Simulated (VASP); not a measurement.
# A VASP study of LaCrSb3 (LDA + U): structure first, properties next, part 5 of 10

Aim: relax LaCrSb3 with LDA + U, compute its properties on that cell and hold them against experiment. The start is a computed cell from the Materials Project.

VASP 6.6.1; LDA, DFT+U (Cr d 4 eV), spin-polarised from a ferromagnetic start; plane waves and PAW (La, Cr_pv, Sb).

Still holding for the runs below: The magnetic state follows from one typed start and may not be the lowest. The k-mesh is coarse for a metal. A U on the itinerant d states of such a compound is hard to justify; it moves the bands at the Fermi level and favours large moments.

So far, largest spin moment in the PAW sphere (μB): step 2 (relaxing cell and atoms (LDA + U)) 3.73.

### Step 5. Band structure (LDA + U)

The mesh alone shows little of the dispersion and can miss band extrema, so KPOINTS_OPT adds a path through the symmetry points after the self-consistent cycle.

File INCAR:

```
SYSTEM = LaCrSb3
PREC = Accurate
ENCUT = 400
EDIFF = 1E-06
NELM = 150
ISMEAR = 0
SIGMA = 0.05
LREAL = .FALSE.
ALGO = Normal
GGA = CA
NBANDS = 139
ISPIN = 2
MAGMOM = 0.012 0.012 0.012 0.012 3.733 3.733 3.733 3.733 -0.131 -0.131 -0.131 -0.131 -0.056 -0.056 -0.056 -0.056 0.012 0.012 0.012 0.012
LDAU = .TRUE.
LDAUTYPE = 2
LDAUL = -1 2 -1
LDAUU = 0 4 0
LDAUJ = 0 0 0
LDAUPRINT = 1
LASPH = .TRUE.
LMAXMIX = 6
AMIX = 0.2
BMIX = 1E-04
AMIX_MAG = 0.8
BMIX_MAG = 1E-04
LORBIT = 11
LWAVE = .FALSE.
LCHARG = .FALSE.
KPAR = 2
NCORE = 4
```

File POSCAR:

```
LaCrSb3
1.0
   13.2134181237      0.0000000000      0.0000000000
    0.0000000000      6.0351469925      0.0000000000
    0.0000000000      0.0000000000      6.3023428545
La Cr Sb
4 4 12
Direct
    0.6918619891      0.5001707157      0.2500000000
    0.3081380109      0.4998292843      0.7500000000
    0.6918619891      0.9998292843      0.7500000000
    0.3081380109      0.0001707157      0.2500000000
    0.0932577550      0.7500000000      0.5000000000
    0.9067422450      0.2500000000      0.0000000000
    0.9067422450      0.2500000000      0.5000000000
    0.0932577550      0.7500000000      0.0000000000
    0.9331496222      0.6262861678      0.2500000000
    0.0668503778      0.3737138322      0.7500000000
    0.9331496222      0.8737138322      0.7500000000
    0.0668503778      0.1262861678      0.2500000000
    0.7718095287      0.9932486428      0.2500000000
    0.2281904713      0.0067513472      0.7500000000
    0.7718095287      0.5067513572      0.7500000000
    0.2281904713      0.4932486528      0.2500000000
    0.4990425953      0.7500000000      0.5000000000
    0.5009574047      0.2500000000      0.0000000000
    0.5009574047      0.2500000000      0.5000000000
    0.4990425953      0.7500000000      0.0000000000
```

File KPOINTS:

```
Automatic mesh
0
Gamma
2 3 3
0 0 0
```

File KPOINTS_OPT:

```
Line mode
12
Line-mode
Reciprocal
  0.00000000   0.00000000   0.00000000 GAMMA
  0.00000000   0.50000000   0.00000000 X

  0.00000000   0.50000000   0.00000000 X
  0.00000000   0.50000000   0.50000000 S

  0.00000000   0.50000000   0.50000000 S
  0.00000000   0.00000000   0.50000000 Y

  0.00000000   0.00000000   0.50000000 Y
  0.00000000   0.00000000   0.00000000 GAMMA

  0.00000000   0.00000000   0.00000000 GAMMA
  0.50000000   0.00000000   0.00000000 Z

  0.50000000   0.00000000   0.00000000 Z
  0.50000000   0.50000000   0.00000000 U

  0.50000000   0.50000000   0.00000000 U
  0.50000000   0.50000000   0.50000000 R

  0.50000000   0.50000000   0.50000000 R
  0.50000000   0.00000000   0.50000000 T

  0.50000000   0.00000000   0.50000000 T
  0.50000000   0.00000000   0.00000000 Z

  0.00000000   0.00000000   0.50000000 Y
  0.50000000   0.00000000   0.50000000 T

  0.50000000   0.50000000   0.00000000 U
  0.00000000   0.50000000   0.00000000 X

  0.00000000   0.50000000   0.50000000 S
  0.50000000   0.50000000   0.50000000 R
```

PAW data sets: La, Cr_pv and Sb (LDA family, release 64).

The run is started by

```sh
> mpirun -np 8 vasp_std
```

Output:

```text
[... set-up lines as in an earlier step ...]
 entering main loop
       N       E                     dE             d eps       ncg     rms          rms(c)
DAV:   1     0.150398239902E+04    0.15040E+04   -0.44994E+04  4931   0.103E+03
DAV:   2     0.182571055254E+03   -0.13214E+04   -0.11901E+04  4656   0.298E+02
DAV:   3    -0.844708012806E+02   -0.26704E+03   -0.23298E+03  4752   0.132E+02
DAV:   4    -0.120437652707E+03   -0.35967E+02   -0.31784E+02  6088   0.456E+01
DAV:   5    -0.124460584022E+03   -0.40229E+01   -0.39357E+01  8048   0.161E+01    0.364E+01
DAV:   6    -0.210354434736E+03   -0.85894E+02   -0.95184E+01  7328   0.549E+01    0.756E+01
DAV:   7    -0.115561824171E+03    0.94793E+02   -0.18084E+02  7112   0.437E+01    0.231E+01
DAV:   8    -0.117571096781E+03   -0.20093E+01   -0.42574E+01  7184   0.142E+01    0.150E+01
DAV:   9    -0.119644895015E+03   -0.20738E+01   -0.47267E+00  7592   0.501E+00    0.111E+01
DAV:  10    -0.120440445627E+03   -0.79555E+00   -0.24030E+00  6992   0.368E+00    0.727E+00
DAV:  11    -0.119885724214E+03    0.55472E+00   -0.23272E+00  6680   0.414E+00    0.815E+00
DAV:  12    -0.120215979120E+03   -0.33025E+00   -0.43370E-01  7112   0.208E+00    0.616E+00
DAV:  13    -0.120332376922E+03   -0.11640E+00   -0.74501E-02  6792   0.779E-01    0.474E+00
DAV:  14    -0.120502294873E+03   -0.16992E+00   -0.11401E-01  6656   0.991E-01    0.210E+00
DAV:  15    -0.120542005078E+03   -0.39710E-01   -0.91575E-02  7176   0.714E-01    0.614E-01
DAV:  16    -0.120543486410E+03   -0.14813E-02   -0.11950E-02  6992   0.274E-01    0.417E-01
DAV:  17    -0.120544279551E+03   -0.79314E-03   -0.20978E-03  7736   0.118E-01    0.274E-01
DAV:  18    -0.120544400461E+03   -0.12091E-03   -0.65269E-04  7280   0.768E-02    0.139E-01
DAV:  19    -0.120544476662E+03   -0.76201E-04   -0.19001E-04  7584   0.380E-02    0.555E-02
DAV:  20    -0.120544476619E+03    0.42935E-07   -0.37295E-05  7000   0.211E-02    0.352E-02
DAV:  21    -0.120544474451E+03    0.21684E-05   -0.20774E-05  6784   0.167E-02    0.180E-02
DAV:  22    -0.120544475584E+03   -0.11328E-05   -0.99843E-06  6560   0.966E-03    0.726E-03
DAV:  23    -0.120544476166E+03   -0.58285E-06   -0.27446E-06  4368   0.473E-03
   1 F= -.12054448E+03 E0= -.12053983E+03  d E =-.929966E-02  mag=    14.9542
 Start KPOINTS_OPT (optional k-point list driver)
k-point batch [1-8\144]
       N       E                     dE             ncg
DAV:   1     0.738577318496E+04    0.19727E+04     4883
DAV:   2    -0.357054329872E+04   -0.10956E+05     4696
DAV:   3    -0.563224867444E+04   -0.20617E+04     4744
DAV:   4    -0.588051898066E+04   -0.24827E+03     6112
DAV:   5    -0.590846795854E+04   -0.27949E+02     8256
DAV:   6    -0.591037416196E+04   -0.19062E+01     8528
DAV:   7    -0.591051631025E+04   -0.14215E+00     8440
DAV:   8    -0.591052812498E+04   -0.11815E-01     8416
DAV:   9    -0.591052904173E+04   -0.91675E-03     8440
DAV:  10    -0.591052912082E+04   -0.79087E-04     8056
DAV:  11    -0.591052912627E+04   -0.54564E-05     5848
DAV:  12    -0.591052912676E+04   -0.49033E-06     4720
[...]
k-point batch [137-144\144]
       N       E                     dE             ncg
DAV:   1     0.729792386850E+04   -0.16864E+05     4984
DAV:   2    -0.342426537061E+04   -0.10722E+05     4656
DAV:   3    -0.553896023861E+04   -0.21147E+04     4768
DAV:   4    -0.581304273993E+04   -0.27408E+03     6104
DAV:   5    -0.584484336367E+04   -0.31801E+02     8024
DAV:   6    -0.584711780254E+04   -0.22744E+01     8688
DAV:   7    -0.584728958705E+04   -0.17178E+00     8416
DAV:   8    -0.584730407220E+04   -0.14485E-01     8672
DAV:   9    -0.584730536301E+04   -0.12908E-02     8384
DAV:  10    -0.584730548378E+04   -0.12077E-03     8576
DAV:  11    -0.584730549477E+04   -0.10991E-04     6160
DAV:  12    -0.584730549584E+04   -0.10721E-05     4936
DAV:  13    -0.584730549597E+04   -0.12669E-06     4272
```

It took 19 min on 8 MPI ranks of Intel Xeon 6975P-C (Granite Rapids), shared host; peak memory 5.5 GiB; 2.6 h of CPU time.

OUTCAR, selected parts (step 5):

```text
   k-points           NKPTS =      8   k-points in BZ     NKDIM =      8   number of bands    NBANDS=    139

   NELECT =     152.0000    total number of electrons

atom =   5  type =  2  l = 2

 onsite density matrix

spin component  1

  0.8101  0.0000  0.0000 -0.0593  0.0000
  0.0000  0.7557 -0.0041  0.0000 -0.0636
  0.0000 -0.0041  0.8635  0.0000  0.0095
 -0.0593  0.0000  0.0000  0.7425  0.0000
  0.0000 -0.0636  0.0095  0.0000  0.8055

spin component  2

  0.0595 -0.0000 -0.0000  0.0311  0.0000
 -0.0000  0.0652  0.0063  0.0000  0.0330
 -0.0000  0.0063  0.0343 -0.0000  0.0009
  0.0311  0.0000 -0.0000  0.0767  0.0000
  0.0000  0.0330  0.0009  0.0000  0.0474

 occupancies and eigenvectors

  o =  0.0214  v =  0.0000  0.0000  0.0000  0.0000  0.0000  0.0000  0.6051 -0.2402 -0.0000 -0.7590      0.0000  0.0000  0.0000  0.0000  0.0000  0.0000  0.0000  0.0000  0.0000  0.0000
  o =  0.0345  v =  0.0000  0.0000  0.0000  0.0000  0.0000 -0.0000 -0.0705 -0.9658  0.0000  0.2495      0.0000  0.0000  0.0000  0.0000  0.0000  0.0000  0.0000  0.0000  0.0000  0.0000
  o =  0.0358  v =  0.0000  0.0000  0.0000  0.0000  0.0000  0.7956 -0.0000 -0.0000 -0.6058  0.0000      0.0000  0.0000  0.0000  0.0000  0.0000  0.0000  0.0000  0.0000  0.0000  0.0000
  o =  0.0910  v =  0.0000  0.0000  0.0000  0.0000  0.0000 -0.0000  0.7930  0.0975 -0.0000  0.6014      0.0000  0.0000  0.0000  0.0000  0.0000  0.0000  0.0000  0.0000  0.0000  0.0000
  o =  0.1004  v =  0.0000  0.0000  0.0000  0.0000  0.0000 -0.6058 -0.0000 -0.0000 -0.7956 -0.0000      0.0000  0.0000  0.0000  0.0000  0.0000  0.0000  0.0000  0.0000  0.0000  0.0000
  o =  0.7080  v =  0.5024  0.0000 -0.0000  0.8646  0.0000  0.0000  0.0000  0.0000  0.0000  0.0000      0.0000  0.0000  0.0000  0.0000  0.0000  0.0000  0.0000  0.0000  0.0000  0.0000
  o =  0.7123  v =  0.0000 -0.8254  0.0130  0.0000 -0.5643  0.0000  0.0000  0.0000  0.0000  0.0000      0.0000  0.0000  0.0000  0.0000  0.0000  0.0000  0.0000  0.0000  0.0000  0.0000
  o =  0.8437  v =  0.0000 -0.5076 -0.4546 -0.0000  0.7319  0.0000  0.0000  0.0000  0.0000  0.0000      0.0000  0.0000  0.0000  0.0000  0.0000  0.0000  0.0000  0.0000  0.0000  0.0000
  o =  0.8446  v =  0.8646  0.0000  0.0000 -0.5024 -0.0000  0.0000  0.0000  0.0000  0.0000  0.0000      0.0000  0.0000  0.0000  0.0000  0.0000  0.0000  0.0000  0.0000  0.0000  0.0000
  o =  0.8687  v =  0.0000  0.2470 -0.8906 -0.0000 -0.3819  0.0000  0.0000  0.0000  0.0000  0.0000      0.0000  0.0000  0.0000  0.0000  0.0000  0.0000  0.0000  0.0000  0.0000  0.0000

atom =   6  type =  2  l = 2

 onsite density matrix

spin component  1

  0.8101  0.0000  0.0000  0.0593  0.0000
  0.0000  0.7557  0.0041  0.0000  0.0636
  0.0000  0.0041  0.8635  0.0000  0.0095
  0.0593  0.0000  0.0000  0.7425 -0.0000
  0.0000  0.0636  0.0095 -0.0000  0.8055

spin component  2

  0.0595  0.0000 -0.0000 -0.0311  0.0000
  0.0000  0.0652 -0.0063  0.0000 -0.0330
 -0.0000 -0.0063  0.0343  0.0000  0.0009
 -0.0311  0.0000  0.0000  0.0767 -0.0000
  0.0000 -0.0330  0.0009 -0.0000  0.0474

 occupancies and eigenvectors

  o =  0.0214  v =  0.0000  0.0000  0.0000  0.0000  0.0000  0.0000 -0.6051 -0.2402  0.0000 -0.7590      0.0000  0.0000  0.0000  0.0000  0.0000  0.0000  0.0000  0.0000  0.0000  0.0000
  o =  0.0345  v =  0.0000  0.0000  0.0000  0.0000  0.0000 -0.0000  0.0705 -0.9658 -0.0000  0.2495      0.0000  0.0000  0.0000  0.0000  0.0000  0.0000  0.0000  0.0000  0.0000  0.0000
  o =  0.0358  v =  0.0000  0.0000  0.0000  0.0000  0.0000 -0.7956 -0.0000  0.0000 -0.6058 -0.0000      0.0000  0.0000  0.0000  0.0000  0.0000  0.0000  0.0000  0.0000  0.0000  0.0000
  o =  0.0910  v =  0.0000  0.0000  0.0000  0.0000  0.0000  0.0000  0.7930 -0.0975 -0.0000 -0.6014      0.0000  0.0000  0.0000  0.0000  0.0000  0.0000  0.0000  0.0000  0.0000  0.0000
  o =  0.1004  v =  0.0000  0.0000  0.0000  0.0000  0.0000 -0.6058  0.0000 -0.0000  0.7956 -0.0000      0.0000  0.0000  0.0000  0.0000  0.0000  0.0000  0.0000  0.0000  0.0000  0.0000
[...]
E-fermi :   8.6000

 spin component 1
 k-point     1 :       0.0000    0.0000    0.0000
  band No.  band energies     occupation
    ...
     77       7.1326      1.00000
     78       7.2362      1.00000
     79       7.2623      1.00000
     80       7.5705      1.00000
     81       8.4086      1.00000
     82       8.7830      0.00000
     83       9.0097      0.00000
     84       9.0160      0.00000
     85       9.2460      0.00000
     86       9.3273      0.00000
    ...

 k-point     2 :       0.5000    0.0000    0.0000
  band No.  band energies     occupation
    ...
     77       7.1772      1.00000
     78       7.2245      1.00000
     79       7.3480      1.00000
     80       7.4492      1.00000
     81       8.4711      0.99987
     82       8.7762      0.00000
     83       8.8105      0.00000
     84       9.1300      0.00000
     85       9.2897      0.00000
     86       9.3682      0.00000
    ...

  Total       -0.0878159     -0.0029978     -0.0162037      0.0000000     -0.0000000      0.0000000
  in kB       -0.2799489     -0.0095568     -0.0516558      0.0000000     -0.0000000      0.0000000
  external PRESSURE =      -0.1137205 kB  Pullay stress =       0.0000000 kB

 POSITION                                       TOTAL-FORCE (eV/Angst)
 -----------------------------------------------------------------------------------
      9.14186      3.01860      1.57559        -0.002047      0.003961      0.000000
      4.07156      3.01654      4.72676         0.002047     -0.003961      0.000000
      9.14186      6.03412      4.72676        -0.002047     -0.003961      0.000000
      4.07156      0.00103      1.57559         0.002047      0.003961      0.000000
      1.23225      4.52636      3.15117         0.002384      0.000000     -0.000000
     11.98116      1.50879      0.00000        -0.002384      0.000000      0.000000
     11.98116      1.50879      3.15117        -0.002384      0.000000      0.000000
      1.23225      4.52636      0.00000         0.002384      0.000000     -0.000000
     12.33010      3.77973      1.57559         0.000232      0.001555     -0.000000
      0.88332      2.25542      4.72676        -0.000232     -0.001555     -0.000000
     12.33010      5.27299      4.72676         0.000232     -0.001555      0.000000
      0.88332      0.76216      1.57559        -0.000232      0.001555     -0.000000
     10.19824      5.99440      1.57559        -0.006633      0.003072     -0.000000
      3.01518      0.04075      4.72676         0.006633     -0.003072     -0.000000
     10.19824      3.05832      4.72676        -0.006633     -0.003072     -0.000000
      3.01518      2.97683      1.57559         0.006633      0.003072      0.000000
      6.59406      4.52636      3.15117        -0.000469      0.000000      0.000000
      6.61936      1.50879      0.00000         0.000469      0.000000      0.000000
      6.61936      1.50879      3.15117         0.000469      0.000000      0.000000
      6.59406      4.52636      0.00000        -0.000469     -0.000000      0.000000
 -----------------------------------------------------------------------------------
    total drift:                               -0.000008      0.000000      0.000000

  FREE ENERGIE OF THE ION-ELECTRON SYSTEM (eV)
  ---------------------------------------------------
  free  energy   TOTEN  =      -120.5444761664 eV

  energy  without entropy=     -120.5351765106  energy(sigma->0) =     -120.53982634

 magnetization (x)
# of ion       s       p       d       f       tot
--------------------------------------------------
    1       -0.002  -0.002   0.009   0.007   0.012
    2       -0.002  -0.002   0.009   0.007   0.012
    3       -0.002  -0.002   0.009   0.007   0.012
    4       -0.002  -0.002   0.009   0.007   0.012
    5        0.030   0.023   3.680   0.000   3.733
    6        0.030   0.023   3.680   0.000   3.733
    7        0.030   0.023   3.680   0.000   3.733
    8        0.030   0.023   3.680   0.000   3.733
    9       -0.007  -0.132   0.008   0.000  -0.131
   10       -0.007  -0.132   0.008   0.000  -0.131
   11       -0.007  -0.132   0.008   0.000  -0.131
   12       -0.007  -0.132   0.008   0.000  -0.131
   13       -0.005  -0.056   0.006   0.000  -0.056
   14       -0.005  -0.056   0.006   0.000  -0.056
   15       -0.005  -0.056   0.006   0.000  -0.056
   16       -0.005  -0.056   0.006   0.000  -0.056
   17        0.001   0.009   0.001   0.000   0.012
   18        0.001   0.009   0.001   0.000   0.012
   19        0.001   0.009   0.001   0.000   0.012
   20        0.001   0.009   0.001   0.000   0.012
--------------------------------------------------
tot          0.070  -0.628  14.811   0.027  14.281

[... 8 parts as in an earlier step ...]

[... 13 further parts left out ...]
```

Spin-orbit coupling is off here; with elements this heavy it splits and shifts levels by tenths of an eV or more.

Numbers from this step:

```
SCF cycles   : 23
bands        : 139
Fermi energy : 8.6 eV
pressure     : -0.01137 GPa
```

Spin up. Electronic bands along the path, in eV, zero at the Fermi level; # counts the bands kept:

```tsv
point	#47	#48	#49	#50	#51	#52	#53	#54
Γ	-0.19	0.18	0.41	0.42	0.65	0.73	1.06	1.07
0.55 of the way	-0.39	-0.21	-0.16	-0.04	0.58	0.64	1.10	1.11
X	-0.49	-0.49	-0.41	-0.41	0.41	0.41	0.56	0.56
0.55 of the way	-0.34	-0.34	-0.22	-0.22	0.10	0.10	0.50	0.50
S	-0.32	-0.32	-0.32	-0.32	0.01	0.01	0.01	0.01
0.45 of the way	-0.34	-0.34	-0.28	-0.28	-0.11	-0.11	0.53	0.53
Y	-0.78	-0.78	-0.61	-0.61	0.38	0.38	0.88	0.88
0.55 of the way	-0.68	-0.13	-0.02	0.05	0.72	0.74	0.93	1.08
Γ	-0.19	0.18	0.41	0.42	0.65	0.73	1.06	1.07
0.55 of the way	-0.16	0.18	0.25	0.58	0.64	0.70	1.10	1.19
Z	-0.13	0.18	0.21	0.53	0.69	0.77	1.07	1.16
0.55 of the way	-0.46	-0.34	-0.06	0.14	0.56	0.62	0.97	1.12
U	-0.47	-0.47	-0.34	-0.34	0.28	0.28	0.49	0.49
0.55 of the way	-0.38	-0.38	-0.23	-0.23	0.22	0.22	0.50	0.50
R	-0.53	-0.53	-0.53	-0.53	0.20	0.20	0.20	0.20
0.55 of the way	-0.49	-0.49	-0.28	-0.28	-0.06	-0.06	0.72	0.72
T	-0.70	-0.70	-0.24	-0.24	0.25	0.25	0.71	0.71
0.55 of the way	-0.41	-0.07	-0.01	0.20	0.52	0.75	0.95	0.97
Z	-0.13	0.18	0.21	0.53	0.69	0.77	1.07	1.16
jump to Y	-0.78	-0.78	-0.61	-0.61	0.38	0.38	0.88	0.88
0.55 of the way	-0.73	-0.73	-0.39	-0.39	0.30	0.30	0.76	0.76
T	-0.70	-0.70	-0.24	-0.24	0.25	0.25	0.71	0.71
jump to U	-0.47	-0.47	-0.34	-0.34	0.28	0.28	0.49	0.49
0.45 of the way	-0.48	-0.48	-0.38	-0.38	0.33	0.33	0.52	0.52
X	-0.49	-0.49	-0.41	-0.41	0.41	0.41	0.56	0.56
jump to S	-0.32	-0.32	-0.32	-0.32	0.01	0.01	0.01	0.01
```

Of the projections kept (La, Cr, Sb), the largest for each band there; the rest of the weight can lie on other orbitals:

```tsv
point	#47	#48	#49	#50	#51	#52	#53	#54
Γ	Cr 0.53	La 0.67	Cr 0.68	Sb 0.45	Sb 0.40	Cr 0.62	Cr 0.44	Cr 0.49
X	Cr 0.65	Cr 0.65	Cr 0.52	Cr 0.52	Sb 0.54	Sb 0.54	Sb 0.66	Sb 0.66
S	Sb 0.55	Sb 0.55	Sb 0.55	Sb 0.55	Sb 0.44	Sb 0.44	Sb 0.44	Sb 0.44
Y	Cr 0.59	Cr 0.59	Cr 0.73	Cr 0.73	Sb 0.65	Sb 0.65	Cr 0.43	Cr 0.43
Γ	Cr 0.53	La 0.67	Cr 0.68	Sb 0.45	Sb 0.40	Cr 0.62	Cr 0.44	Cr 0.49
Z	Cr 0.53	La 0.64	Cr 0.66	Sb 0.37	Cr 0.68	Sb 0.50	La 0.48	Sb 0.45
```

Spin down. The electronic bands at the labelled points (eV, zero at the Fermi level; # counts the bands kept):

```tsv
point	#31	#32	#33	#34	#35	#36	#37	#38
Γ	-1.37	-1.30	-0.41	-0.41	0.24	0.29	0.86	1.15
0.55 of the way	-1.13	-1.04	-0.39	-0.24	0.28	0.76	0.90	0.95
X	-0.77	-0.77	0.16	0.16	0.22	0.22	0.45	0.45
0.55 of the way	-0.83	-0.83	-0.43	-0.43	0.00	0.00	0.28	0.28
S	-0.80	-0.80	-0.80	-0.80	-0.48	-0.48	-0.48	-0.48
0.45 of the way	-0.81	-0.81	-0.77	-0.77	-0.25	-0.25	0.37	0.37
Y	-0.91	-0.91	-0.57	-0.57	0.19	0.19	0.54	0.54
0.55 of the way	-1.22	-1.19	-0.56	-0.31	0.07	0.45	0.66	0.80
Γ	-1.37	-1.30	-0.41	-0.41	0.24	0.29	0.86	1.15
0.55 of the way	-1.27	-1.26	-0.42	-0.29	0.11	0.31	0.92	1.24
Z	-1.19	-1.02	-0.43	-0.19	0.02	0.33	0.85	1.30
0.55 of the way	-1.09	-0.96	-0.31	-0.21	0.15	0.55	0.66	0.85
U	-0.87	-0.87	-0.07	-0.07	0.03	0.03	0.39	0.39
0.55 of the way	-0.83	-0.83	-0.29	-0.29	-0.11	-0.11	0.32	0.32
R	-0.90	-0.90	-0.90	-0.90	-0.35	-0.35	-0.35	-0.35
0.55 of the way	-1.11	-1.11	-0.62	-0.62	-0.02	-0.02	0.23	0.23
T	-1.06	-1.06	-0.55	-0.55	0.03	0.03	0.11	0.11
0.55 of the way	-1.12	-1.07	-0.70	-0.20	0.12	0.43	0.47	0.65
Z	-1.19	-1.02	-0.43	-0.19	0.02	0.33	0.85	1.30
jump to Y	-0.91	-0.91	-0.57	-0.57	0.19	0.19	0.54	0.54
0.55 of the way	-1.00	-1.00	-0.55	-0.55	0.12	0.12	0.25	0.25
T	-1.06	-1.06	-0.55	-0.55	0.03	0.03	0.11	0.11
jump to U	-0.87	-0.87	-0.07	-0.07	0.03	0.03	0.39	0.39
0.45 of the way	-0.82	-0.82	0.05	0.05	0.10	0.10	0.40	0.40
X	-0.77	-0.77	0.16	0.16	0.22	0.22	0.45	0.45
jump to S	-0.80	-0.80	-0.80	-0.80	-0.48	-0.48	-0.48	-0.48
```

Of the projections kept (La, Cr, Sb), the largest for each band there; the rest of the weight can lie on other orbitals:

```tsv
point	#31	#32	#33	#34	#35	#36	#37	#38
Γ	La 0.58	Sb 0.63	Sb 0.56	Sb 0.50	La 0.75	Sb 0.51	La 0.57	La 0.79
X	Sb 0.63	Sb 0.63	Sb 0.57	Sb 0.57	Sb 0.50	Sb 0.50	Sb 0.45	Sb 0.45
S	Sb 0.70	Sb 0.70	Sb 0.70	Sb 0.70	Sb 0.73	Sb 0.72	Sb 0.72	Sb 0.72
Y	Sb 0.61	Sb 0.61	Sb 0.64	Sb 0.64	Sb 0.57	Sb 0.57	Sb 0.57	Sb 0.57
Γ	La 0.58	Sb 0.63	Sb 0.56	Sb 0.50	La 0.75	Sb 0.51	La 0.57	La 0.79
Z	Sb 0.52	Sb 0.67	Sb 0.55	Sb 0.51	La 0.76	Sb 0.49	Sb 0.50	La 0.84
```

There is no gap at this level.

(Continued in part 6 of 10.)

[Lines on the potential files, build, host, timing and source positions are cut from VASP's logs without a mark.]

[Logs are printed without paths, hosts, clocks, repeated set-up lines and the standing remarks that a program may print on its own settings, such as how far it seeks lower states.]

[Hosts, paths, dates, database ids (printed as entryN), source tags and the programs' standing remarks are cut or masked in the printed files.]

[A measured line is paired with the nearest computed mode of its activity, which favours agreement.]

[In band tables of VASP the shares of atoms and orbitals are scaled to a sum of 1 inside the atoms' spheres.]
